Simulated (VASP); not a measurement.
# Ti3Sn2O10 (P1) in VASP: notebook

The runs below take Ti3Sn2O10 through single point, with PBEsol.

All numbers are computed with VASP 6.6.1; they aren't measurements. Logs are shortened: lines on timing, memory, paths and dates and some standing lists are left out, and cuts for length are marked.

## (1) Starting point

The typed cell holds 15 atoms: a = 4.940 Å, b = 6.033 Å, c = 6.083 Å, α = 84.72°, β = 66.58°, γ = 70.78°.

The cell was built by a generator and needn't be a form met in nature.

## (2) Single point, PBEsol

The input, INCAR:

```
  ALGO = Normal
  EDIFF = 1E-6
  ENCUT = 520
  GGA = PS
  ISIF = 2
  ISMEAR = 0
  ISYM = 0
  LASPH = True
  LCHARG = False
  LREAL = Auto
  LWAVE = False
  NBANDS = 75
  NELM = 100
  PREC = Accurate
  SIGMA = 0.1
```

The input, KPOINTS:

```
Automatic mesh
0
Gamma
  2 2 2
  0.5 0.5 0.5
```

The input, POSCAR:

```
Ti3Sn2O10
1.0
   -4.9352516110     -0.2021527795     -0.0724054976
   -2.2292702772      4.9517288639      2.6291155088
   -2.4389549133      2.2835225898     -5.0832319694
O Ti Sn
10 3 2
Direct
    0.6442320659      0.2759513468      0.9120734951
    0.3431275768      0.4686689501      0.4187638406
    0.7782590708      0.6371624280      0.1461061401
    0.4892197473      0.9357800961      0.7193360523
    0.0089143342      0.1631693526      0.2919874102
    1.0316617907      0.8225045807      0.7172454498
    0.5850160168      0.0300800335      0.3166557514
    0.1471285032      0.3441269127      0.8342918892
    0.7093278770      0.5211971334      0.5717872350
    0.3019269523      0.7263081590      0.0673387133
    0.5641232866      0.2337842532      0.5626811533
    0.7455279533      0.6332134546      0.8437188426
    0.4521367819      0.7666703109      0.4607087758
   -0.0009196205      1.0317229473      0.9907778820
    0.1977014520      0.4198949338      0.1602210278
```

Potentials or basis: VASP PAW PBE potentials, release 64 (O, Ti_sv, Sn_d).

Started as:

```sh
> cat potpaw_PBE.64/O/POTCAR potpaw_PBE.64/Ti_sv/POTCAR potpaw_PBE.64/Sn_d/POTCAR > POTCAR
> mpirun -np 1 vasp_std > vasp.out
```

OUTCAR:

```text
EDIFF = 1E-6
   ENCUT = 520
   GGA = PS
   ISIF = 2
   ISMEAR = 0
   ISYM = 0
   LASPH = True
   LREAL = Auto
   NELM = 100
   PREC = Accurate

 ion  position               nearest neighbor table
   1  0.644  0.276  0.912-  15 2.06  14 2.08  12 2.33  11 2.36
   2  0.343  0.469  0.419-  11 1.87  15 2.05  13 2.10
   3  0.778  0.637  0.146-  12 1.91  13 1.97  15 2.09
   4  0.489  0.936  0.719-  11 2.03  13 2.05  12 2.12  14 2.24
   5  0.009  0.163  0.292-  15 2.01  14 2.09  11 2.09
   6  0.032  0.823  0.717-  13 1.98  12 1.98  14 2.10
   7  0.585  0.030  0.317-  13 1.92  11 1.97  14 2.21  15 2.86
   8  0.147  0.344  0.834-  11 2.00  12 2.15  15 2.20  14 2.24
   9  0.709  0.521  0.572-  13 1.88  12 1.94  11 2.10  15 2.64
  10  0.302  0.726  0.067-  12 1.98  15 2.05  14 2.11
  11  0.564  0.234  0.563-   2 1.87   7 1.97   8 2.00   4 2.03   5 2.09   9 2.10   1 2.36
  12  0.746  0.633  0.844-   3 1.91   9 1.94  10 1.98   6 1.98   4 2.12   8 2.15   1 2.33  15 3.22

  13  0.452  0.767  0.461-   9 1.88   7 1.92   3 1.97   6 1.98   4 2.05   2 2.10  14 3.29
  14  0.999  0.032  0.991-   1 2.08   5 2.09   6 2.10  10 2.11   7 2.21   4 2.24   8 2.24  15 3.20
                            13 3.29  15 3.65  15 3.66
  15  0.198  0.420  0.160-   5 2.01   2 2.05  10 2.05   1 2.06   3 2.09   8 2.20   9 2.64   7 2.86
                            14 3.20  12 3.22  14 3.65  14 3.66

IMPORTANT INFORMATION: All symmetrisations will be switched off!
NOSYMM: (Re-)initialisation of all symmetry stuff for point group C_1.

----------------------------------------------------------------------------------------

                                     Primitive cell

  volume of cell :     156.9348

  direct lattice vectors                    reciprocal lattice vectors
    -4.935251611 -0.202152779 -0.072405498    -0.198645698 -0.113067257  0.044518186
    -2.229270277  4.951728864  2.629115509    -0.007601429  0.158731068  0.074953401
    -2.438954913  2.283522590 -5.083231969    -0.001102054  0.083708359 -0.158592450

  length of vectors
     4.939920725  6.033366645  6.082945318     0.232865169  0.175702436  0.179331729

  position of ions in fractional coordinates (direct lattice)
     0.644232066  0.275951347  0.912073495
     0.343127577  0.468668950  0.418763841
     0.778259071  0.637162428  0.146106140
     0.489219747  0.935780096  0.719336052
     0.008914334  0.163169353  0.291987410
     0.031661791  0.822504581  0.717245450
     0.585016017  0.030080033  0.316655751
     0.147128503  0.344126913  0.834291889
     0.709327877  0.521197133  0.571787235
     0.301926952  0.726308159  0.067338713
     0.564123287  0.233784253  0.562681153
     0.745527953  0.633213455  0.843718843
     0.452136782  0.766670311  0.460708776
     0.999080380  0.031722947  0.990777882
     0.197701452  0.419894934  0.160221028

  ion indices of the primitive-cell ions
   primitive index   ion index
                 1           1
                 2           2
                 3           3
                 4           4
                 5           5
                 6           6
                 7           7
                 8           8
                 9           9
                10          10
                11          11
                12          12
                13          13
                14          14
                15          15

----------------------------------------------------------------------------------------

 KPOINTS: Automatic mesh

Automatic generation of k-mesh.
 Grid dimensions read from file:
 generate k-points for:    2    2    2

 Generating k-lattice:

  Cartesian coordinates                     Fractional coordinates (reciprocal lattice)
    -0.099322849 -0.056533629  0.022259093     0.500000000 -0.000000000 -0.000000000
    -0.003800715  0.079365534  0.037476700     0.000000000  0.500000000  0.000000000
    -0.000551027  0.041854179 -0.079296225     0.000000000 -0.000000000  0.500000000

  Length of vectors
     0.116432584  0.087851218  0.089665865

  Shift w.r.t. Gamma in fractional coordinates (k-lattice)
     0.500000000  0.500000000  0.500000000

 Subroutine IBZKPT returns following result:
 ===========================================

 Found      4 irreducible k-points:

 Following reciprocal coordinates:
            Coordinates               Weight
  0.250000  0.250000  0.250000      2.000000
 -0.250000  0.250000  0.250000      2.000000
  0.250000 -0.250000  0.250000      2.000000
 -0.250000 -0.250000  0.250000      2.000000
   k-points           NKPTS =      4   k-points in BZ     NKDIM =      4   number of bands    NBANDS=     75
   number of dos      NEDOS =    301   number of ions     NIONS =     15
   total plane-waves  NPLWV =  92160
   dimension x,y,z NGX =    40 NGY =   48 NGZ =   48
   dimension x,y,z NGXF=    80 NGYF=   96 NGZF=   96
   ions per type =              10   3   2
   NGX,Y,Z   is equivalent  to a cutoff of  13.46, 13.23, 13.12 a.u.
   NGXF,Y,Z  is equivalent  to a cutoff of  26.92, 26.45, 26.24 a.u.
 SYSTEM =  unknown system
   PREC   = accura    normal or accurate (medium, high low for compatibility)
   ISTART =      0    job   : 0-new  1-cont  2-samecut
   ICHARG =      2    charge: 1-file 2-atom 10-const
   ISPIN  =      1    spin polarized calculation?
   LNONCOLLINEAR =      F non collinear calculations
   LSORBIT =      F    spin-orbit coupling
   LASPH  =      T    aspherical Exc in radial PAW
   ENCUT  =  520.0 eV  38.22 Ry    6.18 a.u.   9.18 11.22 11.31*2*pi/ulx,y,z
   NELM   =    100;   NELMIN=  2; NELMDL= -5     # of ELM steps
   EDIFF  = 0.1E-05   stopping-criterion for ELM
   LREAL  =      T    real-space projection
   EDIFFG = 0.1E-04   stopping-criterion for IOM
   NSW    =      0    number of steps for IOM
   IBRION =     -1    ionic relax: 0-MD 1-quasi-New 2-CG
   NFREE  =      0    steps in history (QN), initial steepest desc. (CG)
   ISIF   =      2    stress and relaxation
   ISYM   =      0    0-nonsym 1-usesym 2-fastsym
   POTIM  = 0.5000    time-step for ionic-motion
   TEBEG  =    0.0;   TEEND  =   0.0 temperature during run
   PSTRESS=    0.0 pullay stress
   NELECT =     124.0000    total number of electrons
   NUPDOWN=      -1.0000    fix difference up-down
   EMIN   =  10.00;   EMAX   =-10.00  energy-range for DOS
   EFERMI =   0.00;   METHOD = LEGACY
   ISMEAR =     0;   SIGMA  =   0.10  broadening in eV -4-tet -1-fermi 0-gaus
   EFERMI_NEDOS =   21; number of points for ismear=-14 and -15
   IALGO  =     38    algorithm
   IMIX   =      4    mixing-type and parameters
     AMIX     =   0.40;   BMIX     =  1.00
     AMIX_MAG =   1.60;   BMIX_MAG =  1.00
  volume/ion in A,a.u.               =      10.46        70.60
  Fermi-wavevector in a.u.,A,eV,Ry     =   1.513476  2.860055 31.165645  2.290610
  Thomas-Fermi vector in A             =   2.623262
   LORBIT       =      0    0 simple, 1 ext, 2 COOP (PROOUT), +10 PAW based schemes
   GGA     = PS    functional components
   LHFCALC =     F    Hartree Fock is set to
   AEXX    =    0.0000 exact exchange contribution
   IVDW    =     0    specifies the selected vdW correction
   LEPSILON=     F    determine dielectric tensor
   LRPA    =     F    only Hartree local field effects (RPA)
 non-spin polarized calculation
 Gauss-broadening in eV      SIGMA  =   0.10
  energy-cutoff  :      520.00
  volume of cell :      156.93
 maximum number of plane-waves:      4237
 NGX is ok and might be reduce to    40
   NGX = 19   NGY = 23   NGZ = 23

 number of electron     124.0000007 magnetization

 Free energy of the ion-electron system (eV)
  ---------------------------------------------------
  ext. energy  EPLUGINS =         0.00000000
  ---------------------------------------------------
  free energy    TOTEN  =      -121.30603892 eV

  energy without entropy =     -121.30603892  energy(sigma->0) =     -121.30603892

 E-fermi :   6.4126     XC(G=0): -11.9761

 val. band max:        5.8186587890   @ k =   0.2500  -0.2500   0.2500
 cond. band min:       8.5376227274   @ k =  -0.2500   0.2500   0.2500
 fundamental gap:      2.7189639383
 Fermi energy:         6.4125815033

 k-point     1 :       0.2500    0.2500    0.2500
  band No.  band energies     occupation
      1     -50.4132      2.00000
      2     -50.3146      2.00000
      3     -50.2995      2.00000
      4     -26.9301      2.00000
      5     -26.8071      2.00000
      6     -26.7666      2.00000
[... 66 lines left out ...]
     73      10.7098      0.00000
     74      10.9873      0.00000

 k-point     2 :      -0.2500    0.2500    0.2500
  band No.  band energies     occupation
      1     -50.4131      2.00000
      2     -50.3146      2.00000
      3     -50.2996      2.00000
      4     -26.9309      2.00000
      5     -26.8037      2.00000
      6     -26.7686      2.00000
[... 66 lines left out ...]
     73      10.7188      0.00000
     74      10.8060      0.00000

 k-point     3 :       0.2500   -0.2500    0.2500
  band No.  band energies     occupation
      1     -50.4132      2.00000
      2     -50.3145      2.00000
      3     -50.2996      2.00000
      4     -26.9281      2.00000
      5     -26.8082      2.00000
      6     -26.7663      2.00000
[... 66 lines left out ...]
     73      10.7488      0.00000
     74      10.8941      0.00000

 k-point     4 :      -0.2500   -0.2500    0.2500
  band No.  band energies     occupation
      1     -50.4131      2.00000
      2     -50.3146      2.00000
      3     -50.2995      2.00000
      4     -26.9291      2.00000
      5     -26.8124      2.00000
      6     -26.7649      2.00000
[... 66 lines left out ...]
     73      10.8168      0.00000
     74      10.8933      0.00000
 [bands above 74 left out]

------------------------ aborting loop because EDIFF is reached ----------------------------------------

  FORCE on cell =-STRESS in cart. coord.  units (eV):
  Direction    XX          YY          ZZ          XY          YZ          ZX
  --------------------------------------------------------------------------------------
  -------------------------------------------------------------------------------------
  Total        0.7147834      0.7598681      0.8552915      0.0886136      0.0970964      0.1150564
  in kB        7.2973586      7.7576367      8.7318316      0.9046727      0.9912757      1.1746321
  external PRESSURE =       7.9289423 kB  Pullay stress =       0.0000000 kB

 VOLUME and BASIS-vectors are now :
 -----------------------------------------------------------------------------
  energy-cutoff  :      520.00
  volume of cell :      156.93
      direct lattice vectors                 reciprocal lattice vectors
    -4.935251611 -0.202152779 -0.072405498    -0.198645698 -0.113067257  0.044518186
    -2.229270277  4.951728864  2.629115509    -0.007601429  0.158731068  0.074953401
    -2.438954913  2.283522590 -5.083231969    -0.001102054  0.083708359 -0.158592450

 POSITION                                       TOTAL-FORCE (eV/Angst)
 -----------------------------------------------------------------------------------
     -6.01912      3.31894     -3.95742        -0.003677     -0.013841      0.032825
     -3.75956      3.20761     -0.92133         0.014801      0.038727      0.033628
     -5.61766      3.33137      0.87613        -0.013994      0.014677      0.002114
     -6.25496      6.17745     -1.23170        -0.010398      0.005679     -0.010873
     -1.11989      1.47293     -1.05589        -0.003734      0.003291     -0.043918
     -3.73917      5.70427     -1.48576         0.012364     -0.004979      0.009547
     -3.72657      0.75378     -1.57291         0.007043      0.004773      0.030757
     -3.52807      3.57941     -3.34680         0.018039      0.005518      0.020576
     -6.05716      3.74312     -1.58760        -0.040421     -0.043178     -0.016766
     -3.27346      3.68922      1.54539        -0.011340      0.024367     -0.008659
     -4.67761      2.32849     -2.28644        -0.068111     -0.041139     -0.054023
     -7.14876      4.91144     -2.67801         0.001221     -0.022525     -0.019946
     -5.06417      4.75698     -0.35896         0.087247      0.030474      0.065344
     -7.41789      2.21758     -5.02529         0.007147      0.001794     -0.010363
     -2.30254      2.40511      0.27520         0.003811     -0.003638     -0.030243
 -----------------------------------------------------------------------------------
    total drift:                                0.024357     -0.016710      0.012107

  FREE ENERGIE OF THE ION-ELECTRON SYSTEM (eV)
  ---------------------------------------------------
  free  energy   TOTEN  =      -121.3060389173 eV

  energy  without entropy=     -121.3060389173  energy(sigma->0) =     -121.30603892
```

It took 1.8 min on 1 thread of Intel Xeon Platinum 8259CL at 2.50GHz (Skylake/Cascade Lake), shared host; peak memory 0.3 GiB.

Results:

| Property | Result |
| --- | --- |
| Free energy | -121.3060 eV |
| Pressure | 0.8 GPa |
| Largest force | 0.113 eV/Å |
| Band gap on the k mesh | 2.72 eV, indirect (least direct gap 2.72 eV) |

Forces on the atoms (eV/Å):
```
O   -0.004 -0.014  0.033
O    0.015  0.039  0.034
O   -0.014  0.015  0.002
O   -0.010  0.006 -0.011
O   -0.004  0.003 -0.044
O    0.012 -0.005  0.010
O    0.007  0.005  0.031
O    0.018  0.006  0.021
O   -0.040 -0.043 -0.017
O   -0.011  0.024 -0.009
Ti  -0.068 -0.041 -0.054
Ti   0.001 -0.023 -0.020
Ti   0.087  0.030  0.065
Sn   0.007  0.002 -0.010
Sn   0.004 -0.004 -0.030
```

Caveat: the k mesh is coarse (spacing up to 0.73 Å⁻¹), so the values aren't converged; the PAW data sets were made with another functional, which shifts forces and pressure a little; spin-orbit coupling is left out, which moves the levels of the heavy elements. A k mesh can miss the band edges.

[end of part 1 of 3]
